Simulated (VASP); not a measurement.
Input:

```xyz
4
Lattice="0.0000 3.0101 3.0101 3.0101 0.0000 3.0101 3.0101 3.0101 0.0000" Properties=species:S:1:pos:R:3 pbc="T T T"
Hf     0.0000     0.0000     0.0000
Cu     1.5050     1.5050     1.5050
Cu     4.5151     4.5151     4.5151
Cu     3.0101     3.0101     3.0101
```

Method: PBEsol GGA with spin-orbit coupling, VASP's PBE PAW potentials (set 64) (plane waves; VASP). Run with 400 eV cut-off, 8×8×8 Γ-centred mesh, Gaussian smearing of 0.050 eV, potentials Hf_pv Cu.

**Question.** The job: HfCu₃ (space group Fm-3m), 4 atoms, PBEsol+SOC, static run, 400 eV, 8×8×8 Γ-centred mesh, plus bands along a high-symmetry path (six segments of 8 k-points each). Roughly how much core time does it take on a busy server core?

**Answer.** About 10 core-minutes (one run on a shared machine, a rough figure). It had 29 irreducible k-points on the mesh besides those of the band path, 50 bands, up to 2004 plane-wave coefficients per band (both spinor components counted) and 20 electronic steps.

The structure comes from a computed database's HfCu3 entry (Fm-3m); how it stands against other phases isn't given here. It was relaxed first.
